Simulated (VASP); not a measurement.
Computed with LDA (Ceperley-Alder, Perdew-Zunger), VASP's LDA PAW potentials (set 64) (plane waves; VASP).

VASP input:

INCAR:
```
LCHARG  =  .True.
ISMEAR  =  -5   # tetrahedra, Bloechl
ENCUT  =  520   # plane-wave cut-off (eV)
ALGO  =  Normal   # blocked Davidson
LREAL  =  .False.
LASPH  =  .True.   # aspherical one-centre terms
LWAVE  =  .False.
LEFG  =  .True.
LORBIT  =  11   # lm-projected
NELM  =  100   # most electronic steps
EDIFF  =  1E-7
LMAXMIX  =  4   # l cut-off of mixed one-centre charges
PREC  =  Accurate
ISIF  =  2
NEDOS  =  601   # DOS grid
SYSTEM  =  CsPbI3
```

POSCAR:
```
CsPbI3
1
    6.1529397575     0.0000000000     0.0000000000
    0.0000000000     6.1529397575     0.0000000000
    0.0000000000     0.0000000000     6.1529397575
Cs Pb I
1 1 3
Direct
  0.0000000000   0.0000000000   0.0000000000
  0.5000000000   0.5000000000   0.5000000000
  0.5000000000   0.0000000000   0.5000000000
  0.0000000000   0.5000000000   0.5000000000
  0.5000000000   0.5000000000   0.0000000000
```

**KPOINTS**
```
Automatic mesh
0
Gamma
4 4 4
0 0 0
```

POTCAR, in this order: Cs_sv Pb_d I (LDA.64 set). Program: vasp_std.

Unless said otherwise, spin-orbit coupling is left out, though it shifts the bands of the heavy elements here.

Task: Estimate the energy per atom (σ→0), band gap (on the k-mesh).

Result: 
The energy per atom (σ→0) is -3198 meV/atom and the band gap (on the k-mesh) comes out as 0.98 eV.

**OSZICAR**
```
...
DAV:   9    -0.159907009396E+02    0.26214E-03   -0.48807E-03   748   0.630E-01    0.728E-02
DAV:  10    -0.159905635826E+02    0.13736E-03   -0.64684E-04   634   0.211E-01    0.323E-02
DAV:  11    -0.159905671968E+02   -0.36143E-05   -0.13495E-04   668   0.731E-02    0.315E-02
DAV:  12    -0.159905658649E+02    0.13319E-05   -0.94543E-06   650   0.171E-02    0.194E-02
DAV:  13    -0.159905652112E+02    0.65378E-06   -0.12139E-06   696   0.758E-03    0.761E-03
DAV:  14    -0.159905647936E+02    0.41751E-06   -0.12266E-06   660   0.866E-03    0.183E-03
DAV:  15    -0.159905647903E+02    0.33451E-08   -0.28782E-07   564   0.342E-03
   1 F= -.15990565E+02 E0= -.15990565E+02  d E =0.000000E+00
```

The compound is CsPbI3 in the cubic perovskite structure, the ideal cubic form; the compound distorts at low or room temperature. It was relaxed first, which changed the volume by -6 %.
